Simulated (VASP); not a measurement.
OSZICAR of a VASP run on Re (hcp):

**OSZICAR**
```
       N       E                     dE             d eps       ncg     rms          rms(c)
DAV:   1     0.252872741714E+02    0.25287E+02   -0.66980E+03 11667   0.150E+03
DAV:   2    -0.205050845187E+02   -0.45792E+02   -0.39591E+02 10328   0.321E+02
DAV:   3    -0.259698939487E+02   -0.54648E+01   -0.44542E+01 10889   0.210E+02
DAV:   4    -0.262767622720E+02   -0.30687E+00   -0.27072E+00 11499   0.240E+01
DAV:   5    -0.262891224275E+02   -0.12360E-01   -0.11360E-01 11005   0.303E+00    0.401E+01
DAV:   6    -0.251967360543E+02    0.10924E+01   -0.11641E+00 11770   0.336E+01    0.156E+01
DAV:   7    -0.248466430346E+02    0.35009E+00   -0.74806E-01 12186   0.259E+01    0.797E-01
DAV:   8    -0.248320390837E+02    0.14604E-01   -0.14050E-02 12385   0.184E+00    0.299E-01
DAV:   9    -0.248314724272E+02    0.56666E-03   -0.44358E-04 12092   0.210E-01    0.406E-02
DAV:  10    -0.248314884335E+02   -0.16006E-04   -0.44038E-05 11207   0.700E-02    0.718E-03
DAV:  11    -0.248314881903E+02    0.24317E-06   -0.66813E-07  8640   0.190E-02    0.290E-03
DAV:  12    -0.248314873991E+02    0.79116E-06   -0.62558E-08  5798   0.644E-03    0.132E-03
DAV:  13    -0.248314873796E+02    0.19497E-07   -0.28286E-08  5604   0.801E-03
   1 F= -.24831487E+02 E0= -.24831560E+02  d E =-.248315E+02
       N       E                     dE             d eps       ncg     rms          rms(c)
DAV:   1    -0.248315773759E+02   -0.89977E-04   -0.19309E-02  9703   0.130E+00    0.192E-02
DAV:   2    -0.248315927333E+02   -0.15357E-04   -0.21713E-04 11442   0.267E-01    0.127E-02
DAV:   3    -0.248315873981E+02    0.53352E-05   -0.12556E-05 10630   0.426E-02    0.290E-03
DAV:   4    -0.248315873472E+02    0.50888E-07   -0.44178E-07  8790   0.893E-03
   2 F= -.24831587E+02 E0= -.24831652E+02  d E =-.999676E-04
       N       E                     dE             d eps       ncg     rms          rms(c)
DAV:   1    -0.248316281191E+02   -0.40721E-04   -0.76629E-02  9508   0.260E+00    0.380E-02
DAV:   2    -0.248316898297E+02   -0.61711E-04   -0.86211E-04 11302   0.532E-01    0.250E-02
DAV:   3    -0.248316691629E+02    0.20667E-04   -0.48098E-05 10579   0.831E-02    0.596E-03
DAV:   4    -0.248316690307E+02    0.13220E-06   -0.25734E-06 11480   0.191E-02    0.315E-03
DAV:   5    -0.248316688605E+02    0.17015E-06   -0.15522E-07  6234   0.876E-03    0.140E-03
DAV:   6    -0.248316688582E+02    0.23482E-08   -0.65497E-08  5295   0.121E-02
   3 F= -.24831669E+02 E0= -.24831732E+02  d E =-.181479E-03
```

### Question
Which electronic solver shows in the log?

### Answer
It is blocked Davidson (ALGO = Normal, or the opening steps of other solvers). The INCAR had ALGO = Normal.

### Question
Can the final energy be trusted as converged?

### Answer
The run converged. It stopped with EDIFF = 1E-7, NELM = 100, NSW = 30 and EDIFFG = -0.01 after 3 ionic steps (PBE GGA, plane waves, VASP's PBE PAW potentials (set 64)).

The compound is Re in the hcp structure. This cell was strained or had an atom moved on purpose. Symmetry was kept, so distortions that lower it aren't found.
